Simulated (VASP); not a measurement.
Output of a VASP run:

### OSZICAR
```
       N       E                     dE             d eps       ncg     rms          rms(c)
DAV:   1     0.855562310174E+02    0.85556E+02   -0.81769E+03  2475   0.136E+03
DAV:   2    -0.174582673277E+01   -0.87302E+02   -0.85323E+02  2525   0.304E+02
DAV:   3    -0.849013538116E+01   -0.67443E+01   -0.65834E+01  3130   0.830E+01
DAV:   4    -0.866025762590E+01   -0.17012E+00   -0.17009E+00  2828   0.145E+01
DAV:   5    -0.866729486749E+01   -0.70372E-02   -0.70371E-02  3551   0.274E+00    0.333E+00
DAV:   6    -0.840347062874E+01    0.26382E+00   -0.26705E-01  2970   0.220E+00    0.184E+00
DAV:   7    -0.832443431707E+01    0.79036E-01   -0.23123E-01  3020   0.335E+00    0.432E-01
DAV:   8    -0.832419762150E+01    0.23670E-03   -0.14321E-02  2940   0.156E+00    0.160E-01
DAV:   9    -0.832416265705E+01    0.34964E-04   -0.11156E-03  3085   0.457E-01    0.355E-02
DAV:  10    -0.832414139055E+01    0.21266E-04   -0.10257E-04  2880   0.624E-02    0.152E-02
DAV:  11    -0.832414411429E+01   -0.27237E-05   -0.24470E-05  2838   0.498E-02    0.949E-03
DAV:  12    -0.832414383409E+01    0.28020E-06   -0.10900E-06  3040   0.144E-02    0.597E-03
DAV:  13    -0.832414376944E+01    0.64643E-07   -0.58012E-07  3055   0.914E-03
   1 F= -.83241438E+01 E0= -.83243677E+01  d E =0.671903E-03
```

**OUTCAR**
```
------------------------ aborting loop because EDIFF is reached ----------------------------------------
  FORCE on cell =-STRESS in cart. coord.  units (eV):
  Direction    XX          YY          ZZ          XY          YZ          ZX
  --------------------------------------------------------------------------------------
  Total       -0.0186529     -0.0076627     -0.0186529      0.0000000      0.0000000      0.1203126
  in kB       -0.3899297     -0.1601856     -0.3899297      0.0000000      0.0000000      2.5150745
  external PRESSURE =      -0.3133483 kB  Pullay stress =       0.0000000 kB
  volume of cell :       76.64
      direct lattice vectors                 reciprocal lattice vectors
     0.000000000  3.371425625  3.371425625    -0.148305214  0.148305214  0.148305214
     3.371425625  0.000000000  3.371425625     0.148305214 -0.148305214  0.148305214
     3.371425625  3.371425625  0.000000000     0.148305214  0.148305214 -0.148305214
 POSITION                                       TOTAL-FORCE (eV/Angst)
 -----------------------------------------------------------------------------------
      1.68571      1.68571      1.68571        -0.000000      0.047817     -0.000000
      5.05714      5.10714      5.05714         0.000000     -0.163466      0.000000
      0.00000      0.00000      0.00000        -0.000000      0.115649     -0.000000
 -----------------------------------------------------------------------------------
    total drift:                                0.000000     -0.000025      0.000000
  FREE ENERGIE OF THE ION-ELECTRON SYSTEM (eV)
  ---------------------------------------------------
  free  energy   TOTEN  =        -8.3241437694 eV

  energy  without entropy=       -8.3248156726  energy(sigma->0) =       -8.32436774
```
(Selected blocks of OUTCAR.)

POSCAR:
```
Mg2Sn
1
   -0.0000000000     3.3714256251     3.3714256251
    3.3714256251    -0.0000000000     3.3714256251
    3.3714256251     3.3714256251     0.0000000000
Mg Sn
2 1
Direct
  0.2500000000   0.2500000000   0.2500000000
  0.7574152607   0.7425847393   0.7574152607
  0.0000000000   1.0000000000   1.0000000000
```

Question: Reconstruct the remaining input files.

Answer: One answer among several that fit: the input of the run itself, PBEsol GGA, plane waves, VASP's PBE PAW potentials (set 64).

**KPOINTS**
```
Automatic
0
Gamma
 8 8 8
```

### INCAR
```
ALGO = Normal
EDIFF = 1E-7
ENCUT = 480
GGA = PS
ISIF = 2
ISMEAR = 1
LASPH = .TRUE.
LCHARG = .FALSE.
LMAXMIX = 4
LREAL = .FALSE.
LWAVE = .FALSE.
NELM = 100
PREC = Accurate
SIGMA = 0.1
SYSTEM = Mg2Sn
```

POTCAR, in this order: Mg Sn_d (PBE.64 set). Program: vasp_std.

The compound is Mg2Sn in the antifluorite structure. This cell was strained or had an atom moved on purpose.
